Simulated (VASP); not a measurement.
Calculation: r2SCAN meta-GGA with spin-orbit coupling, VASP's PBE PAW potentials (set 64) (plane waves; VASP).

A VASP calculation is set up with these files.

**INCAR**
```
! general
SYSTEM     = AuAl2
PREC       = Accurate
ENCUT      = 400
LREAL      = .FALSE.   ! projection in real space or not
LASPH      = .TRUE.   ! aspherical one-centre terms

! electronic loop
EDIFF      = 1E-6
NELM       = 100   ! most electronic steps
ALGO       = Normal
LMAXMIX    = 6
LMIXTAU    = .TRUE.

! smearing
ISMEAR     = 0
SIGMA      = 0.05   ! width (eV)

! functional
METAGGA    = R2SCAN
GGA_COMPAT = .FALSE.

! spin
MAGMOM     = 0 0 0 0 0 0 0 0 0
LSORBIT    = .TRUE.

! output
LWAVE      = .FALSE.
LCHARG     = .FALSE.
```

File POSCAR:
```
AuAl2
1
    0.0000000000     3.0000000000     3.0000000000
    3.0000000000     0.0000000000     3.0000000000
    3.0000000000     3.0000000000     0.0000000000
Al Au
2 1
Direct
  0.2500000000   0.2500000000   0.2500000000
  0.7500000000   0.7500000000   0.7500000000
  0.0000000000   0.0000000000   0.0000000000
```

### KPOINTS_OPT
```
k-points along high-symmetry lines
8
Line-mode
Reciprocal
  0.000000   0.000000   0.000000 ! GAMMA
  0.500000   0.000000   0.500000 ! X

  0.500000   0.000000   0.500000 ! X
  0.625000   0.250000   0.625000 ! U

  0.375000   0.375000   0.750000 ! K
  0.000000   0.000000   0.000000 ! GAMMA

  0.000000   0.000000   0.000000 ! GAMMA
  0.500000   0.500000   0.500000 ! L

  0.500000   0.500000   0.500000 ! L
  0.500000   0.250000   0.750000 ! W

  0.500000   0.250000   0.750000 ! W
  0.500000   0.000000   0.500000 ! X
```

KPOINTS:
```
Automatic mesh
0
Gamma
8 8 8
0 0 0
```

POTCAR, in this order: Al Au (PBE.64 set). Program: vasp_ncl.

The resulting files:

OSZICAR:
```
       N       E                     dE             d eps       ncg     rms          rms(c)
DAV:   1     0.106430269104E+01    0.10643E+01   -0.64968E+03  1408   0.103E+03
DAV:   2    -0.693857368779E+02   -0.70450E+02   -0.65712E+02  1656   0.203E+02
DAV:   3    -0.712698343562E+02   -0.18841E+01   -0.18677E+01  1792   0.332E+01
DAV:   4    -0.712868257703E+02   -0.16991E-01   -0.16985E-01  1688   0.358E+00
DAV:   5    -0.712871514911E+02   -0.32572E-03   -0.32571E-03  1744   0.514E-01    0.108E+01
DAV:   6    -0.659277963690E+02    0.53594E+01   -0.89083E+00  1592   0.366E+01    0.662E+00
DAV:   7    -0.658449211847E+02    0.82875E-01   -0.67599E-01  1552   0.921E+00    0.322E+00
DAV:   8    -0.659251647192E+02   -0.80244E-01   -0.90859E-02  1456   0.220E+00    0.171E+00
DAV:   9    -0.659221317844E+02    0.30329E-02   -0.66127E-03  1712   0.899E-01    0.327E-01
DAV:  10    -0.659215025297E+02    0.62925E-03   -0.54056E-03  1456   0.888E-01    0.181E-01
DAV:  11    -0.659221299313E+02   -0.62740E-03   -0.11039E-03  1512   0.281E-01    0.999E-02
DAV:  12    -0.659221478294E+02   -0.17898E-04   -0.25689E-04  1512   0.172E-01    0.167E-02
DAV:  13    -0.659221912993E+02   -0.43470E-04   -0.64156E-05  1544   0.675E-02    0.671E-03
DAV:  14    -0.659221988146E+02   -0.75153E-05   -0.27106E-06  1720   0.152E-02    0.545E-03
DAV:  15    -0.659221976412E+02    0.11734E-05   -0.19071E-07   952   0.489E-03    0.964E-04
DAV:  16    -0.659221975515E+02    0.89725E-07   -0.11286E-07   832   0.315E-03
   1 F= -.65922198E+02 E0= -.65921868E+02  d E =-.658931E-03  mag=    -0.0000     0.0000    -0.0000
       N       E                     dE             ncg
       N       E                     dE             ncg
```

File OUTCAR:
```
------------------------ aborting loop because EDIFF is reached ----------------------------------------
  FORCE on cell =-STRESS in cart. coord.  units (eV):
  Direction    XX          YY          ZZ          XY          YZ          ZX
  --------------------------------------------------------------------------------------
  Total       -0.1465339     -0.1465339     -0.1465339      0.0000000     -0.0000000      0.0000000
  in kB       -4.3476528     -4.3476528     -4.3476528      0.0000000     -0.0000000      0.0000000
  external PRESSURE =      -4.3476528 kB  Pullay stress =       0.0000000 kB
  volume of cell :       54.00
      direct lattice vectors                 reciprocal lattice vectors
     0.000000000  3.000000000  3.000000000    -0.166666667  0.166666667  0.166666667
     3.000000000  0.000000000  3.000000000     0.166666667 -0.166666667  0.166666667
     3.000000000  3.000000000  0.000000000     0.166666667  0.166666667 -0.166666667
 POSITION                                       TOTAL-FORCE (eV/Angst)
 -----------------------------------------------------------------------------------
      1.50000      1.50000      1.50000        -0.000000      0.000000      0.000000
      4.50000      4.50000      4.50000         0.000000     -0.000000     -0.000000
      0.00000      0.00000      0.00000         0.000000     -0.000000     -0.000000
 -----------------------------------------------------------------------------------
    total drift:                               -0.000000      0.000000      0.000000
  FREE ENERGIE OF THE ION-ELECTRON SYSTEM (eV)
  ---------------------------------------------------
  free  energy   TOTEN  =       -65.9221975515 eV

  energy  without entropy=      -65.9215386203  energy(sigma->0) =      -65.92186809

 Ion:    1  E_soc:     -0.0004391

 Ion:    2  E_soc:     -0.0004391

 Ion:    3  E_soc:     -0.7418642
```
(Selected blocks of OUTCAR.)

File OUTCAR:
```
 val. band max:        7.7180981827   @ k =   0.5000   0.0000   0.0000

 cond. band min:       7.8355715599   @ k =  -0.1250   0.1250   0.0000


 Fermi energy:         7.8279804551

 k-point     1 :       0.0000    0.0000    0.0000
  band No.  band energies     occupation
      1      -3.3828      1.00000
      2      -3.3828      1.00000
      3       0.2165      1.00000
      4       0.2165      1.00000
      5       0.2165      1.00000
      6       0.2165      1.00000
      7       1.2293      1.00000
      8       1.2293      1.00000
      9       2.0222      1.00000
     10       2.0222      1.00000
     11       2.0222      1.00000
     12       2.0222      1.00000
     13       9.7640      0.00000
     14       9.7640      0.00000
     15      10.6177      0.00000
     16      10.6177      0.00000
     17      11.1817      0.00000
     18      11.1817      0.00000
     19      11.1817      0.00000
     20      11.1817      0.00000
     21      11.7894      0.00000
     22      11.7894      0.00000
     23      11.7894      0.00000
     24      11.7894      0.00000

 k-point     2 :       0.1250    0.0000    0.0000
  band No.  band energies     occupation
      1      -3.1679      1.00000
      2      -3.1679      1.00000
      3       0.2146      1.00000
      4       0.2146      1.00000
      5       0.2393      1.00000
      6       0.2393      1.00000
      7       1.2491      1.00000
      8       1.2491      1.00000
      9       1.9777      1.00000
     10       1.9777      1.00000
     11       2.0498      1.00000
     12       2.0498      1.00000
     13       8.1839      0.00000
     14       8.1839      0.00000
     15       9.7718      0.00000
     16       9.7718      0.00000
     17      10.3266      0.00000
     18      10.3266      0.00000
     19      10.7809      0.00000
     20      10.7809      0.00000
     21      12.5829      0.00000
     22      12.5829      0.00000
     23      12.6289      0.00000
     24      12.6289      0.00000
...
```

The compound is AuAl2 in the fluorite structure. It is a metal, with an odd number of electrons (17) per cell: the space between the printed "val. band max" and "cond. band min" comes from the coarse k-mesh and is no band gap. The cell was not relaxed at this level.
